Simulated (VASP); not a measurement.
Input:

```
BeO
1.0
    1.35689    -2.35020     0.00000
    1.35689     2.35020     0.00000
    0.00000     0.00000     4.40516
Be O
2 2
Cartesian
  1.35689  -0.78340   2.20275
  1.35689   0.78340   0.00017
  1.35689  -0.78340   3.86756
  1.35689   0.78340   1.66498
```

Method: PBE GGA, VASP's PBE PAW potentials (set 64) (plane waves; VASP). Run with 600 eV cut-off, 8×8×6 Γ-centred mesh, Gaussian smearing of 0.050 eV, potentials Be O.

Each relaxation starts from this cell, which is slightly stretched (its calculated pressure is -0.3 GPa), so the changes include the release of that stretch; other phases were not tried.

Question: The cell is relaxed at 1 GPa. What happens?

Answer: The volume per atom goes from 7.02 to 6.98 Å³ (-0.6 %), and the cell becomes a = b = 2.7078 Å, c = 4.3968 Å, α = β = 90.00°, γ = 120.00°, space group P6_3mc.

Question: The cell is relaxed at 20 GPa. What happens?

Answer: The volume per atom goes from 7.02 to 6.46 Å³ (-8.0 %), and the cell becomes a = b = 2.639 Å, c = 4.285 Å, α = β = 90.00°, γ = 120.00°, space group P6_3mc.

Failed runs are left out, and for metals the shear rows, which the mesh's noise covers.

The compound is BeO in the wurtzite structure.
